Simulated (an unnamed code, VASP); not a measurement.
# Cross-check of In3GaP4 between VASP and the unnamed code

One calculation is typed for both programs; each brings its own data sets. How far apart do they land? The cell is generated by rule, not measured, and may not be a known phase. The cell is taken from a series of runs on this material, whose earlier steps may have relaxed, scaled, displaced or heated it; both programs get it as it stands.

Program: the unnamed code. Level of theory: plane waves, with VASP 6.6.1 beside it; LDA. Results are calculated unless marked as measured.

The structure was built from a prototype and need not be the compound's stable phase.

### 1. Starting point

The cell holds 32 atoms: 4 Ga, 12 In and 16 P. Cell: a = 9.898 Å, b = 9.901 Å, c = 9.893 Å, α = 109.5°, β = 109.5°, γ = 109.5°. It derives from GaP.

### 2. VASP: single point, LDA

With cell and atoms fixed, the geometry can't cause a difference; cores, projectors, grids and the points listed under the comparison can.

Lines of VASP's logs that name or quote its potential files are left out.

The input, INCAR:

```
SYSTEM = In3GaP4
PREC = Accurate
ENCUT = 400
EDIFF = 1E-06
NELM = 120
ISMEAR = -1
SIGMA = 0.02
LREAL = Auto
ALGO = Normal
GGA = PW92
NBANDS = 168
LORBIT = 11
LWAVE = .FALSE.
LCHARG = .FALSE.
ISIF = 2
LASPH = .TRUE.
GGA_COMPAT = .FALSE.
EFERMI = MIDGAP
KPAR = 4
```

The input, POSCAR:

```
In3GaP4
1.0
   -5.7157253596      5.7141197440     -5.7140078984
    5.7178479516      5.7163494784      5.7141150407
    5.7116550362     -5.7142268864     -5.7100447173
Ga In P
4 12 16
Direct
    0.0062605256      0.9996172777      0.0016119557
    0.0033113129      0.7549409378      0.2519456278
    0.2482105254      0.0010991294      0.7513787828
    0.4933099335      0.2462363188      0.2433477134
    0.2475405168      0.4953287688      0.2481162535
    0.4929097767      0.0002785294      0.4976180423
    0.7524999517      0.5043380545      0.7522465831
    0.7479042290      0.2502833834      0.0026884215
    0.2479357613      0.2415140290      0.4932419130
    0.5025710527      0.7549647822      0.7528052348
    0.5029770067      0.4956827820      0.0026947319
    0.7523186470      0.0000407616      0.2476798655
    0.9970631084      0.5046604498      0.4975124692
    0.2475790953      0.7584510292      0.0017646202
    0.7567233559      0.7499244696      0.5020830441
    0.0018808696      0.2446160743      0.7523275803
    0.9960833300      0.2332733846      0.0012711274
    0.2359467667      0.7466537607      0.2475467035
    0.5020533929      0.2529518826      0.4868609721
    0.7655054700      0.7659843909      0.7639381637
    0.7664203475      0.5138906057      0.0149581098
    0.9996643094      0.9865858564      0.2344040139
    0.2491434801      0.4976657437      0.5016941961
    0.4861097048      0.0030803127      0.7509972971
    0.4962308885      0.7465210875      0.0008767851
    0.7350821813      0.2495840295      0.2508008487
    0.0155426831      0.7667101155      0.5005053025
    0.2524553574      0.2373518121      0.7479773156
    0.2489612181      0.0128211133      0.9972559432
    0.5019824434      0.4893875507      0.2538494849
    0.7456223037      0.9967938964      0.4975818753
    0.0022004545      0.4987676802      0.7504190218
```

The input, KPOINTS:

```
Automatic mesh
0
Gamma
4 4 4
0 0 0
```

The projector-augmented-wave data sets are Ga_d, In_d and P (LDA family, release 64).

Run with:

```bash
$ mpirun -np 4 vasp_std
```

Numbers of over 12 decimals in the logs are rounded to 6 here.

The program printed:

```text
[banner, memory and clock lines left out]
running    4 mpi-ranks, on    1 nodes
[...]
|                                                                             |
|               ----> ADVICE to this user running VASP <----                  |
|                                                                             |
|     You enforced a specific xc type in the INCAR file but a different       |
|     [... a line on the potential file left out ...]
|     I HOPE YOU KNOW WHAT YOU ARE DOING!                                     |
|                                                                             |

 LDA part: xc-table for (Slater(with rela. corr.)+PW92), standard interpolation
 POSCAR, INCAR and KPOINTS ok, starting setup
[...]
entering main loop
       N       E                     dE             d eps       ncg     rms          rms(c)
DAV:   1     0.324974623430E+04    0.32497E+04   -0.10365E+05 12336   0.182E+03
DAV:   2     0.547141341050E+03   -0.27026E+04   -0.26412E+04 12120   0.542E+02
DAV:   3    -0.885257989227E+02   -0.63567E+03   -0.59601E+03 13704   0.246E+02
DAV:   4    -0.160303638074E+03   -0.71778E+02   -0.70390E+02 15288   0.771E+01
[...]
DAV:  13    -0.157407536146E+03   -0.14458E-05   -0.10579E-04 14880   0.814E-02    0.284E-02
DAV:  14    -0.157407531038E+03    0.51080E-05   -0.51593E-05 17880   0.415E-02    0.946E-03
DAV:  15    -0.157407531450E+03   -0.41183E-06   -0.84657E-06 13464   0.166E-02
   1 F= -.15740753E+03 E0= -.15740753E+03  d E =-.705510E-10
```

OUTCAR, selected parts (step 2):

```text
  Total        0.1775821      0.1773710      0.1583235      0.0386292     -0.0032700      0.0826184
  in kB        0.3812662      0.3808129      0.3399182      0.0829363     -0.0070206      0.1773806
  external PRESSURE =       0.3673324 kB  Pullay stress =       0.0000000 kB

 POSITION                                       TOTAL-FORCE (eV/Angst)
 -----------------------------------------------------------------------------------
      5.68908      5.74072      5.66695        -0.003029      0.001574      0.003758
      5.73674      2.89475      2.85628        -0.003230      0.004340      0.000347
      2.87920     -2.86896     -5.70240        -0.002051      0.006493      0.004051
     -0.02176      2.83586     -2.80128         0.000206      0.001915      0.000636
      2.83450      2.82816     -0.00084         0.001348      0.003480      0.001008
      0.02648     -0.02536     -5.65632        -0.001193      0.002280     -0.000229
      2.87922      2.88434     -5.71331        -0.001758     -0.000743      0.000700
     -2.82838      5.68896     -2.85873         0.000178      0.002178     -0.000460
      2.78104     -0.02118     -2.85310         0.001695     -0.000562      0.002309
      5.74398      2.88569     -2.85629        -0.002527      0.002758      0.000022
     -0.02525      5.69217     -0.05701         0.001177      0.002485      0.002532
     -2.88515      2.88377     -5.71278        -0.000580      0.004663     -0.000656
      0.02825      5.73925     -5.65436         0.000377     -0.001037      0.003621
      2.93169      5.74018      2.90913         0.002353      0.003989      0.003783
[...]
-----------------------------------------------------------------------------------
    total drift:                                0.003940     -0.002067     -0.001667

  FREE ENERGIE OF THE ION-ELECTRON SYSTEM (eV)
  ---------------------------------------------------
  free  energy   TOTEN  =      -157.4075314498 eV

  energy  without entropy=     -157.4075314497  energy(sigma->0) =     -157.40753145

[... 3 further parts left out ...]
[key lines of the parts left out:]
E-fermi :   5.6168
```

The run ends at a pressure of 0.04 GPa, with forces up to 0.0092 eV/Å.

### 3. The unnamed code: single point, LDA

The unnamed code runs on its default PAW (the set named soft_2) files.

The same cell, functional (in two slightly different forms), mesh and smearing now go to the unnamed code, which takes its cutoff from its data sets.

The input, input.yaml:

```yaml
crystal:
  lattice:
    - [-5.7157253596, 5.714119744, -5.7140078984]
    - [5.7178479516, 5.7163494784, 5.7141150407]
    - [5.7116550362, -5.7142268864, -5.7100447173]
  atoms:
    - { symbol: Ga, position: [0.0062605256, -0.0003827223, 0.0016119557] }
    - { symbol: In, position: [0.2475405168, 0.4953287688, 0.2481162535] }
    - { symbol: In, position: [0.4929097767, 0.0002785294, 0.4976180423] }
    - { symbol: In, position: [0.7524999517, 0.5043380545, 0.7522465831] }
    - { symbol: In, position: [0.747904229, 0.2502833834, 0.0026884215] }
    - { symbol: Ga, position: [0.0033113129, 0.7549409378, 0.2519456278] }
    - { symbol: In, position: [0.2479357613, 0.241514029, 0.493241913] }
    - { symbol: In, position: [0.5025710527, 0.7549647822, 0.7528052348] }
    - { symbol: In, position: [0.5029770067, 0.495682782, 0.0026947319] }
    - { symbol: In, position: [0.752318647, 4.07616e-05, 0.2476798655] }
    - { symbol: In, position: [-0.0029368916, 0.5046604498, 0.4975124692] }
    - { symbol: Ga, position: [0.2482105254, 0.0010991294, 0.7513787828] }
    - { symbol: In, position: [0.2475790953, 0.7584510292, 0.0017646202] }
    - { symbol: Ga, position: [0.4933099335, 0.2462363188, 0.2433477134] }
    - { symbol: In, position: [0.7567233559, 0.7499244696, 0.5020830441] }
    - { symbol: In, position: [0.0018808696, 0.2446160743, 0.7523275803] }
    - { symbol: P, position: [-0.00391667, 0.2332733846, 0.0012711274] }
    - { symbol: P, position: [0.2359467667, 0.7466537607, 0.2475467035] }
    - { symbol: P, position: [0.5020533929, 0.2529518826, 0.4868609721] }
    - { symbol: P, position: [0.76550547, 0.7659843909, 0.7639381637] }
    - { symbol: P, position: [0.7664203475, 0.5138906057, 0.0149581098] }
    - { symbol: P, position: [-0.0003356906, -0.0134141436, 0.2344040139] }
    - { symbol: P, position: [0.2491434801, 0.4976657437, 0.5016941961] }
    - { symbol: P, position: [0.4861097048, 0.0030803127, 0.7509972971] }
    - { symbol: P, position: [0.4962308885, 0.7465210875, 0.0008767851] }
    - { symbol: P, position: [0.7350821813, 0.2495840295, 0.2508008487] }
    - { symbol: P, position: [0.0155426831, 0.7667101155, 0.5005053025] }
    - { symbol: P, position: [0.2524553574, 0.2373518121, 0.7479773156] }
    - { symbol: P, position: [0.2489612181, 0.0128211133, -0.0027440568] }
    - { symbol: P, position: [0.5019824434, 0.4893875507, 0.2538494849] }
    - { symbol: P, position: [0.7456223037, -0.0032061036, 0.4975818753] }
    - { symbol: P, position: [0.0022004545, 0.4987676802, 0.7504190218] }
kpoints:
  mp_grid: { grid: [4, 4, 4] }
  band_path:
    path:
      - [[0.0, 0.0, 0.0], [0.5, 0.0, 0.0]]
      - [[0.0, 0.5, 0.0], [0.0, 0.0, 0.0], [0.0, 0.0, 0.5]]
      - [[0.5, 0.5, 0.5], [0.0, 0.0, 0.0]]
    npoints: 10
hamiltonian:
  xc: lda
scf:
  occupations: { method: fermi_dirac, width: 0.02 }
  n_extra_bands: 14
output:
  eigenvalues: true
  write_density: true
  write_potential: true
  elf: true
  volumetric_format: npy
```

Run with:

```bash
$ dft run input.yaml --threads 3 --pin off --max-ram 92160MiB --backend cuda --devices 1 --max-vram 13GiB --events-out ev --progress --plain --runs-dir out
```

The program printed:

```text
scf.n_extra_bands = 14 over 144 filled bands (N_el = 288.0): the run solves 158 bands
GPUs: using 1 of 1 available (devices: 1).
Engine: dft, x86_64-unknown-linux-gnu
Pseudopotentials: kind: paw
Pseudopotential: Ga, paw, valence charge 13, recommended cutoff 420 eV (normal), Ga.paw
Pseudopotential: In, paw, valence charge 13, recommended cutoff 420 eV (normal), In.paw
Pseudopotential: P, paw, valence charge 5, recommended cutoff 420 eV (normal), P.paw
Functional definition: SPW92
  exchange = slater_x
  correlation = pw_c
GPU FFT provider: cuFFT
GPU libraries: cuBLAS 13.8.2, cuFFT 12.4.0, cuSOLVER 12.3.4
Crystal: 32 atoms, lattice volume = 746.245 Å³
Basis set: ecut = 420 eV, 14627 PW (Γ)
Bands: 158, of which v1, the nominal top of the filled ones, is band 144 counted from 1 (143 counted from 0)
Symmetry: 1 space group operations
Space group: P1 (ITA 1), of the structure as read, at distance tolerance 9.1e-5 Å
k-points: 36 of 64 (time reversal used)
Non-local potential: Ga, projectors of the file, l = 0: 2, l = 1: 2, l = 2: 3, l = 3: 1
Non-local potential: In, projectors of the file, l = 0: 2, l = 1: 2, l = 2: 2, l = 3: 2
Non-local potential: P, projectors of the file, l = 0: 2, l = 1: 2, l = 2: 2
PAW form: soft (Blöchl's): semilocal exchange-correlation on the pseudo side does not see the compensation charge
PAW frozen core: Ga, regenerated for the run's functional, and the local potential with it (the file was generated under x = pbe(κ = 0.804, μ = 0.219515), c = pbe(β = 0.066725))
PAW frozen core: In, regenerated for the run's functional, and the local potential with it (the file was generated under x = pbe(κ = 0.804, μ = 0.219515), c = pbe(β = 0.066725))
PAW frozen core: P, regenerated for the run's functional, and the local potential with it (the file was generated under x = pbe(κ = 0.804, μ = 0.219515), c = pbe(β = 0.066725))
PAW one-centre angular grid: Ga, 590 points (default); XC on 64 Gauss nodes
PAW one-centre angular grid: In, 590 points (default); XC on 64 Gauss nodes
PAW one-centre angular grid: P, 110 points (default); XC on 64 Gauss nodes
Initial density: superposition of atomic densities (neutral atoms: chi_scale 0, normalization atom), corrected by the library's trained network
Initial wavefunctions: pseudopotential atomic-orbital guess
GPU buffer pool allocated for 373248 grid points (all kernels)
GPU transforms: local potential and band sums: pruned to the plane-wave sphere, on 72×72×72
Functional: x = slater, c = lda
SCF iter   1: F=—  HF=-91937.462393 eV  |F-HF|=—  |Δ(HF+E_count)|=         —  Δρ=8.01e-3  dr2=4.63e-1  ethr=1.77e-3  ⟨swp⟩=8.9  Hψ=27898  notcnv=0  defer=2
preconditioner: auto → Resta (q_TF=auto, 2.328 Å⁻¹)  ε∞=4.4  [insulator: Δε(μ)=0.722 eV  Ē_g=12.516 eV  σ=0.020 eV  W_gap=1.00  n_scr=140 (ndim 8)  ℏωp=23.1 eV  f_vac=0.013  D(μ)=0.00/eV (n_scr^D=0)  ε∞_Penn≈4.4]
SCF iter   2: F=—  HF=-91937.321793 eV  |F-HF|=—  |Δ(HF+E_count)|=   1.41e-1  Δρ=3.63e-3  dr2=9.72e-2  ethr=1.61e-4  ⟨swp⟩=2.1  Hψ=8725  notcnv=0  defer=281
SCF iter   3: F=—  HF=-91937.294146 eV  |F-HF|=—  |Δ(HF+E_count)|=   2.76e-2  Δρ=6.81e-4  dr2=3.29e-3  ethr=3.37e-5  ⟨swp⟩=3.8  Hψ=12445  notcnv=0  defer=281
SCF iter   4: F=—  HF=-91937.294966 eV  |F-HF|=—  |Δ(HF+E_count)|=   8.20e-4  Δρ=3.79e-4  dr2=9.55e-4  ethr=1.14e-6  ⟨swp⟩=2.0  Hψ=10678  notcnv=0  defer=281
SCF iter   5: F=—  HF=-91937.293042 eV  |F-HF|=—  |Δ(HF+E_count)|=   1.92e-3  Δρ=1.00e-4  dr2=1.01e-4  ethr=3.32e-7  ⟨swp⟩=2.0  Hψ=10570  notcnv=0  defer=281
SCF iter   6: F=—  HF=-91937.292331 eV  |F-HF|=—  |Δ(HF+E_count)|=   7.11e-4  Δρ=3.05e-5  dr2=9.26e-6  ethr=3.52e-8  ⟨swp⟩=2.0  Hψ=6664  notcnv=0  defer=281
SCF iter   7: F=—  HF=-91937.293392 eV  |F-HF|=—  |Δ(HF+E_count)|=   1.06e-3  Δρ=8.47e-6  dr2=5.11e-7  ethr=3.22e-9  ⟨swp⟩=3.0  Hψ=12431  notcnv=0  defer=281
SCF iter   8: F=-91937.293392 eV  HF=-91937.293392 eV  |F-HF|=2.20e-8  |Δ(HF+E_count)|=   8.04e-8  Δρ=1.81e-6  dr2=5.07e-8  ethr=3.47e-11  ⟨swp⟩=10.6  Hψ=22364  notcnv=0
SCF 1 converged in 8 iterations: F = -91937.293392 eV  dr2 = 5.07e-8
  greatest PAW one-centre occupation: 0.994 electrons in one spin orbital (limit 2), on the Ga atom at site 5 (counted from 0), in its partial waves of l = 2
device memory: the entry about to start is reckoned to put 7.4 GiB on a device that reports 45.3 GiB free (of which the cap on the GPU budget leaves the run 13.0 GiB)
NSCF: frozen V_eff on 43 k-points
SCF converged after 8 iterations
Free energy (F): -91937.293392 eV
Harris-Foulkes:  -91937.293392 eV  (|F-HF|=2.20e-8)
Internal energy: -91937.293392 eV  (E = F + TS)
E sigma→0 (E₀):  -91937.293392 eV
Fermi energy:    7.513946 eV
--- Per-component energies (eV) ---
  E_band       = -863.275689
  E_kinetic    = 4530.283998
  E_local      = -25545.052862  (includes V_loc(G=0)·N_el)
  E_nonlocal   = 6718.129071
  E_hartree    = 10651.854526
  E_xc         = -3817.664012
  E_vxc        = -2423.746712  (∫ρ·V_xc dr)
  E_paw        = -64488.850583  (= ΣΔE_a)
  E_vpaw       = -5446.594263  (= ΣTr[D̂ρ^β])
  E_aug_tail   = -0.000102  (compensation charges beyond the density's cutoff)
  E_ewald      = -19998.199408
  E_core_change = 12.205980  (= ΣΔE_core)
  E_smearing   = -0.000000  (= −TS)
  E_closure    = 0.000000  (closes the sum)
  Σ components = -91937.293392   (vs F -91937.293392, Δ=0.00e0)
--- Band table (eV; the first three rows and the last of 36) ---
  k-point 0: bands = [... 140 lower, 6.1877, 7.0824, 7.0986, 7.1167, 7.8977, 8.5735, 8.5994, 8.6220, ... 10 higher]
  k-point 1: bands = [... 140 lower, 6.2240, 6.4790, 6.7591, 7.0415, 8.7333, 8.8754, 8.8976, 8.9510, ... 10 higher]
  k-point 2: bands = [... 140 lower, 5.9737, 5.9914, 6.7809, 6.8906, 9.0609, 9.1884, 9.2880, 9.4439, ... 10 higher]
  k-point 35: bands = [... 140 lower, 6.1262, 6.1384, 6.1550, 6.1933, 8.3232, 8.4377, 8.4662, 8.6088, ... 10 higher]
```

It took 19 s on 1 × NVIDIA H100 80GB HBM3 (shared by up to 6 runs) with 3 threads of AMD EPYC 7R13 (Zen 3), shared host; peak memory 2.4 GiB.

The column dr2 measures how far the density is from self-consistency, as an energy; F and HF (Harris–Foulkes) agree once it is small.

### 4. Side by side

Known differences besides the potentials themselves: the cutoff is 420 eV in the unnamed code and 400 eV in VASP (PREC = Accurate, projectors in real space); VASP's log shows a relativistic correction to its local exchange, the unnamed code's none. Total energies have different zeros and are not compared.

Compared:

| quantity | unnamed code | VASP | difference |
| --- | --- | --- | --- |
| gap on the k mesh (eV) | 0.781 | 0.807 | -0.026 |

A gap on the mesh is an upper bound, since the band edges may lie between its points.

### 5. Summary of results

| Quantity | Value |
| --- | --- |
| difference in gap on the k mesh (single point, LDA) | -0.026 eV |

The difference in gap on the k mesh is -0.026 eV (single point, LDA), within the 0.08 eV picked in this series as the mark of a large difference. Such differences can come from data sets, numerical settings and the points named under the comparisons, not from the functional's error against experiment.

[Lines on the potential files, build, host, timing and source positions are cut from VASP's logs without a mark.]

[Logs are printed without paths, hosts, clocks, repeated set-up lines and the standing remarks that a program may print on its own settings, such as how far it seeks lower states.]

[Hosts, paths, dates, database ids (printed as entryN), source tags and the programs' standing remarks are cut or masked in the printed files.]

[VASP runs that did not converge can be left out without a line of their own.]
